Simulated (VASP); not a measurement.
VASP input:

KPOINTS:
```
Automatic mesh
0
Gamma
12 12 6
0 0 0
```

**POSCAR**
```
Zn
1
    1.3299850565    -2.3035825515     0.0000000000
    1.3300167606     2.3036696455     0.0000000000
    0.0000000000     0.0000000000     4.9500887863
Zn
2
Direct
  0.3333330000   0.6666670000   0.2500000000
  0.6666670000   0.3333330000   0.7500000000
```

INCAR:
```
SYSTEM = Zn
PREC = Accurate
ENCUT = 400
EDIFF = 1E-6
NELM = 100
ALGO = Normal
LREAL = .FALSE.
LASPH = .TRUE.
ISMEAR = 1
SIGMA = 0.1
GGA = PE
LMAXMIX = 4
LWAVE = .FALSE.
LCHARG = .FALSE.
ISIF = 2
```

POTCAR, in this order: Zn (PBE.64 set). Program: vasp_std.

Task: One choice in this input is risky. Which, and does it do harm here?

Result: The risk: the lattice vectors carry noise above the default SYMPREC. Here it harms the cost, not the result: VASP finds only 4 symmetry operations instead of 24, and so needs 296 irreducible k-points instead of 76. The run (PBE GGA, plane waves, VASP's PBE PAW potentials (set 64)) still converges to nearly the same energy and pressure as with the clean lattice vectors.
File OSZICAR:
```
       N       E                     dE             d eps       ncg     rms          rms(c)
DAV:   1     0.846714386422E+02    0.84671E+02   -0.11034E+04  9704   0.201E+03
DAV:   2    -0.172655276958E+00   -0.84844E+02   -0.83766E+02  9656   0.274E+02
DAV:   3    -0.240375190054E+01   -0.22311E+01   -0.22283E+01 11936   0.555E+01
DAV:   4    -0.240952895299E+01   -0.57771E-02   -0.57769E-02 10904   0.285E+00
DAV:   5    -0.240953798570E+01   -0.90327E-05   -0.90325E-05 11648   0.918E-02    0.403E+00
DAV:   6    -0.221229339681E+01    0.19724E+00   -0.97851E-01  9688   0.220E+01    0.302E+00
DAV:   7    -0.220304131106E+01    0.92521E-02   -0.29765E-02 11928   0.322E+00    0.156E+00
DAV:   8    -0.219847012628E+01    0.45712E-02   -0.17757E-03 12896   0.701E-01    0.472E-02
DAV:   9    -0.219847416511E+01   -0.40388E-05   -0.26613E-04 12840   0.247E-01    0.334E-02
DAV:  10    -0.219847665259E+01   -0.24875E-05   -0.26065E-05 10576   0.724E-02    0.261E-03
DAV:  11    -0.219847645501E+01    0.19759E-06   -0.12878E-07  6424   0.411E-03
   1 F= -.21984765E+01 E0= -.21986483E+01  d E =0.515664E-03
```

The compound is Zn in the hcp structure. The cell was not relaxed at this level.
